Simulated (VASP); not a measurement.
# CaScB2 (P4/mmm) in VASP: reference runs

Reference runs on CaScB2: the cell as given.

Everything below comes from runs of VASP 6.6.1. Logs are shortened: lines on timing, memory, paths and dates and some standing lists are left out, and cuts for length are marked.

## (1) The crystal as given

Symmetry: P4/mmm, No. 123, tetragonal system. Conventional cell: a = 3.743 Å, b = 3.743 Å, c = 3.939 Å, α = 90.00°, β = 90.00°, γ = 90.00°. Ca (site symmetry 4/mmm) has 4 Sc at 2.65 Å and 8 B at 2.72 Å as nearest neighbours. Around Sc (site symmetry 4/mmm) lie 4 Ca at 2.65 Å and 8 B at 2.72 Å. B (site symmetry mmm) has 4 B at 2.65 Å and 4 Ca at 2.72 Å and 4 Sc at 2.72 Å as nearest neighbours.

The cell was built by a generator and needn't be a form met in nature.

## (2) Single point, PBE

File INCAR:

```
PREC = Accurate
ENCUT = 520
EDIFF = 1E-7
ISMEAR = -1
SIGMA = 0.05
LREAL = False
LASPH = True
NELM = 80
ALGO = Normal
ISIF = 2
LWAVE = False
LCHARG = False
GGA = PE
NBANDS = 22
```

File KPOINTS:

```
Automatic mesh
0
Gamma
  7 7 7
```

File POSCAR:

```
CaScB2
1.0
    3.7428099000      0.0000000000      0.0000000000
    0.0000000000      3.7428099000      0.0000000000
    0.0000000000      0.0000000000      3.9392545900
Ca Sc B
1 1 2
Direct
    0.5000000000      0.5000000000      0.0000000000
    0.0000000000      0.0000000000      0.0000000000
    0.5000000000      0.0000000000      0.5000000000
    0.0000000000      0.5000000000      0.5000000000
```

Potentials or basis: VASP PAW PBE potentials, release 64 (Ca_sv, Sc_sv, B).

Started as:

```
> cat potpaw_PBE.64/Ca_sv/POTCAR potpaw_PBE.64/Sc_sv/POTCAR potpaw_PBE.64/B/POTCAR > POTCAR
> mpirun -np 1 vasp_std > vasp.out
```

OUTCAR:

```text
PREC = Accurate
   ENCUT = 520
   EDIFF = 1E-7
   ISMEAR = -1
   LREAL = False
   LASPH = True
   NELM = 80
   ISIF = 2
   GGA = PE

 ion  position               nearest neighbor table
   1  0.500  0.500  0.000-   2 2.65   2 2.65   2 2.65   2 2.65
   2  0.000  0.000  0.000-   1 2.65   1 2.65   1 2.65   1 2.65   4 2.72   3 2.72   4 2.72   4 2.72
                             4 2.72   3 2.72   3 2.72   3 2.72
   3  0.500  0.000  0.500-   2 2.72   2 2.72   2 2.72   2 2.72
   4  0.000  0.500  0.500-   2 2.72   2 2.72   2 2.72   2 2.72

  LATTYP: Found a simple tetragonal cell.
 ALAT       =     3.7428099000
 C/A-ratio  =     1.0524858850

  Lattice vectors:

 A1 = (   3.7428099000,   0.0000000000,   0.0000000000)
 A2 = (   0.0000000000,   3.7428099000,   0.0000000000)
 A3 = (   0.0000000000,   0.0000000000,   3.9392545900)

Analysis of symmetry for initial positions (statically):
=====================================================================
 Subroutine PRICEL returns:
 Original cell was already a primitive cell.

 Routine SETGRP: Setting up the symmetry group for a
 simple tetragonal supercell.

 Subroutine GETGRP returns: Found 16 space group operations
 (whereof 16 operations were pure point group operations)
 out of a pool of 16 trial point group operations.

The static configuration has the point symmetry D_4h.

Analysis of symmetry for dynamics (positions and initial velocities):
=====================================================================
 Subroutine PRICEL returns:
 Original cell was already a primitive cell.

 Routine SETGRP: Setting up the symmetry group for a
 simple tetragonal supercell.

 Subroutine GETGRP returns: Found 16 space group operations
 (whereof 16 operations were pure point group operations)
 out of a pool of 16 trial point group operations.

The dynamic configuration has the point symmetry D_4h.

 Subroutine INISYM returns: Found 16 space group operations
 (whereof 16 operations are pure point group operations),
 and found     1 'primitive' translations

----------------------------------------------------------------------------------------

                                     Primitive cell

  volume of cell :      55.1835

  direct lattice vectors                    reciprocal lattice vectors
     3.742809900  0.000000000  0.000000000     0.267178945  0.000000000  0.000000000
     0.000000000  3.742809900  0.000000000     0.000000000  0.267178945  0.000000000
     0.000000000  0.000000000  3.939254590     0.000000000  0.000000000  0.253855134

  length of vectors
     3.742809900  3.742809900  3.939254590     0.267178945  0.267178945  0.253855134

  position of ions in fractional coordinates (direct lattice)
     0.500000000  0.500000000  0.000000000
     0.000000000  0.000000000  0.000000000
     0.500000000  0.000000000  0.500000000
     0.000000000  0.500000000  0.500000000

  ion indices of the primitive-cell ions
   primitive index   ion index
                 1           1
                 2           2
                 3           3
                 4           4

----------------------------------------------------------------------------------------

 KPOINTS: Automatic mesh

Automatic generation of k-mesh.
 Grid dimensions read from file:
 generate k-points for:    7    7    7

 Generating k-lattice:

  Cartesian coordinates                     Fractional coordinates (reciprocal lattice)
     0.038168421  0.000000000  0.000000000     0.142857143  0.000000000  0.000000000
     0.000000000  0.038168421  0.000000000     0.000000000  0.142857143  0.000000000
     0.000000000  0.000000000  0.036265019     0.000000000  0.000000000  0.142857143

  Length of vectors
     0.038168421  0.038168421  0.036265019

  Shift w.r.t. Gamma in fractional coordinates (k-lattice)
     0.000000000  0.000000000  0.000000000

 Subroutine IBZKPT returns following result:
 ===========================================

 Found     40 irreducible k-points:

 Following reciprocal coordinates:
            Coordinates               Weight
  0.000000  0.000000  0.000000      1.000000
  0.142857  0.000000  0.000000      4.000000
  0.285714  0.000000  0.000000      4.000000
  0.428571  0.000000  0.000000      4.000000
  0.142857  0.142857  0.000000      4.000000
  0.285714  0.142857  0.000000      8.000000
[... 16 lines left out ...]
  0.285714  0.000000  0.285714      8.000000
  0.428571  0.000000  0.285714      8.000000
 [... further k-points ...]
   k-points           NKPTS =     40   k-points in BZ     NKDIM =     40   number of bands    NBANDS=     22
   number of dos      NEDOS =    301   number of ions     NIONS =      4
   total plane-waves  NPLWV =  23520
   dimension x,y,z NGX =    28 NGY =   28 NGZ =   30
   dimension x,y,z NGXF=    56 NGYF=   56 NGZF=   60
   ions per type =               1   1   2
   NGX,Y,Z   is equivalent  to a cutoff of  12.44, 12.44, 12.66 a.u.
   NGXF,Y,Z  is equivalent  to a cutoff of  24.87, 24.87, 25.32 a.u.
 SYSTEM =  unknown system
   PREC   = accura    normal or accurate (medium, high low for compatibility)
   ISTART =      0    job   : 0-new  1-cont  2-samecut
   ICHARG =      2    charge: 1-file 2-atom 10-const
   ISPIN  =      1    spin polarized calculation?
   LNONCOLLINEAR =      F non collinear calculations
   LSORBIT =      F    spin-orbit coupling
   LASPH  =      T    aspherical Exc in radial PAW
   ENCUT  =  520.0 eV  38.22 Ry    6.18 a.u.   6.96  6.96  7.32*2*pi/ulx,y,z
   NELM   =     80;   NELMIN=  2; NELMDL= -5     # of ELM steps
   EDIFF  = 0.1E-06   stopping-criterion for ELM
   LREAL  =      F    real-space projection
   EDIFFG = 0.1E-05   stopping-criterion for IOM
   NSW    =      0    number of steps for IOM
   IBRION =     -1    ionic relax: 0-MD 1-quasi-New 2-CG
   NFREE  =      0    steps in history (QN), initial steepest desc. (CG)
   ISIF   =      2    stress and relaxation
   ISYM   =      2    0-nonsym 1-usesym 2-fastsym
   POTIM  = 0.5000    time-step for ionic-motion
   TEBEG  =    0.0;   TEEND  =   0.0 temperature during run
   PSTRESS=    0.0 pullay stress
   NELECT =      27.0000    total number of electrons
   NUPDOWN=      -1.0000    fix difference up-down
   EMIN   =  10.00;   EMAX   =-10.00  energy-range for DOS
   EFERMI =   0.00;   METHOD = LEGACY
   ISMEAR =    -1;   SIGMA  =   0.05  broadening in eV -4-tet -1-fermi 0-gaus
   EFERMI_NEDOS =   21; number of points for ismear=-14 and -15
   IALGO  =     38    algorithm
   IMIX   =      4    mixing-type and parameters
     AMIX     =   0.40;   BMIX     =  1.00
     AMIX_MAG =   1.60;   BMIX_MAG =  1.00
  volume/ion in A,a.u.               =      13.80        93.10
  Fermi-wavevector in a.u.,A,eV,Ry     =   1.290009  2.437764 22.641787  1.664124
  Thomas-Fermi vector in A             =   2.421867
   LORBIT       =      0    0 simple, 1 ext, 2 COOP (PROOUT), +10 PAW based schemes
   GGA     = PE    functional components
   LHFCALC =     F    Hartree Fock is set to
   AEXX    =    0.0000 exact exchange contribution
   IVDW    =     0    specifies the selected vdW correction
   LEPSILON=     F    determine dielectric tensor
   LRPA    =     F    only Hartree local field effects (RPA)
 non-spin polarized calculation
  energy-cutoff  :      520.00
  volume of cell :       55.18
 maximum number of plane-waves:      1500
 NGX is ok and might be reduce to    28
   NGX = 13   NGY = 13   NGZ = 15

 number of electron      27.0000002 magnetization

 Free energy of the ion-electron system (eV)
  ---------------------------------------------------
  ext. energy  EPLUGINS =         0.00000000
  ---------------------------------------------------
  free energy    TOTEN  =       -18.51111887 eV

  energy without entropy =      -18.50256058  energy(sigma->0) =      -18.50683973

 E-fermi :   5.0742     XC(G=0): -11.0438

 val. band max:        5.0364685771   @ k =   0.0000   0.0000   0.2857
 cond. band min:       5.0878550215   @ k =   0.0000   0.0000   0.0000
 fundamental gap:      0.0513864444
 Fermi energy:         5.0741575793

 k-point     1 :       0.0000    0.0000    0.0000
  band No.  band energies     occupation
      1     -44.4067      2.00000
      2     -34.6591      2.00000
      3     -23.2416      2.00000
      4     -23.2416      2.00000
      5     -22.8294      2.00000
      6     -15.8656      2.00000
[... 14 lines left out ...]
     21      10.8531      0.00000
     22      10.9132      0.00000

 k-point     2 :       0.1429    0.0000    0.0000
  band No.  band energies     occupation
      1     -44.4053      2.00000
      2     -34.6611      2.00000
      3     -23.2396      2.00000
      4     -23.2341      2.00000
      5     -22.8272      2.00000
      6     -15.9193      2.00000
[... 14 lines left out ...]
     21      10.3394      0.00000
     22      10.3674      0.00000

 k-point     3 :       0.2857    0.0000    0.0000
  band No.  band energies     occupation
      1     -44.4020      2.00000
      2     -34.6655      2.00000
      3     -23.2348      2.00000
      4     -23.2171      2.00000
      5     -22.8223      2.00000
      6     -16.0377      2.00000
[... 14 lines left out ...]
     21       9.8876      0.00000
     22      10.0182      0.00000
[... 476 lines left out ...]
 k-point    23 :       0.2857    0.0000    0.2857
  band No.  band energies     occupation
      1     -44.4009      2.00000
      2     -34.6619      2.00000
      3     -23.2321      2.00000
      4     -23.2146      2.00000
      5     -22.8463      2.00000
      6     -16.0268      2.00000
[... 14 lines left out ...]
     21      10.2554      0.00000
     22      10.9658      0.00000

 k-point    24 :       0.4286    0.0000    0.2857
  band No.  band energies     occupation
      1     -44.3982      2.00000
      2     -34.6655      2.00000
      3     -23.2280      2.00000
      4     -23.2010      2.00000
      5     -22.8420      2.00000
      6     -16.1185      2.00000
[... 14 lines left out ...]
     21       9.9072      0.00000
     22      10.7719      0.00000

 [... further k-points ...]

------------------------ aborting loop because EDIFF is reached ----------------------------------------

  FORCE on cell =-STRESS in cart. coord.  units (eV):
  Direction    XX          YY          ZZ          XY          YZ          ZX
  --------------------------------------------------------------------------------------
  -------------------------------------------------------------------------------------
  Total        5.1634205      5.1634205     -6.7303440      0.0000000      0.0000000     -0.0000000
  in kB      149.9127201    149.9127201   -195.4061624      0.0000000      0.0000000     -0.0000000
  external PRESSURE =      34.8064260 kB  Pullay stress =       0.0000000 kB

 VOLUME and BASIS-vectors are now :
 -----------------------------------------------------------------------------
  energy-cutoff  :      520.00
  volume of cell :       55.18
      direct lattice vectors                 reciprocal lattice vectors
     3.742809900  0.000000000  0.000000000     0.267178945  0.000000000  0.000000000
     0.000000000  3.742809900  0.000000000     0.000000000  0.267178945  0.000000000
     0.000000000  0.000000000  3.939254590     0.000000000  0.000000000  0.253855134

 POSITION                                       TOTAL-FORCE (eV/Angst)
 -----------------------------------------------------------------------------------
      1.87140      1.87140      0.00000         0.000000      0.000000      0.000000
      0.00000      0.00000      0.00000         0.000000      0.000000      0.000000
      1.87140      0.00000      1.96963         0.000000      0.000000      0.000000
      0.00000      1.87140      1.96963         0.000000      0.000000      0.000000
 -----------------------------------------------------------------------------------
    total drift:                                0.000000      0.000000     -0.000000

  FREE ENERGIE OF THE ION-ELECTRON SYSTEM (eV)
  ---------------------------------------------------
  free  energy   TOTEN  =       -18.5111188720 eV

  energy  without entropy=      -18.5025605782  energy(sigma->0) =      -18.50683973
```

Run time: 74 s. Hardware: 1 thread of Intel Xeon Platinum 8375C at 2.90GHz (Ice Lake), shared host; peak memory 0.19 GiB.

Results:

* Free energy: -18.5111 eV
* Pressure: 3.5 GPa
* Band gap on the k mesh: none (metal or under the smearing width)

Levels at points of the mesh, in eV from the Fermi level:
| k point | band 10 | band 11 | band 12 | band 13 | band 14 | band 15 | band 16 | band 17 | band 18 | band 19 |
| --- | --- | --- | --- | --- | --- | --- | --- | --- | --- | --- |
| (0.00, 0.00, 0.00) | -4.04 | -0.65 | -0.50 | -0.50 | -0.39 | 0.01 | 1.43 | 1.43 | 2.76 | 2.81 |
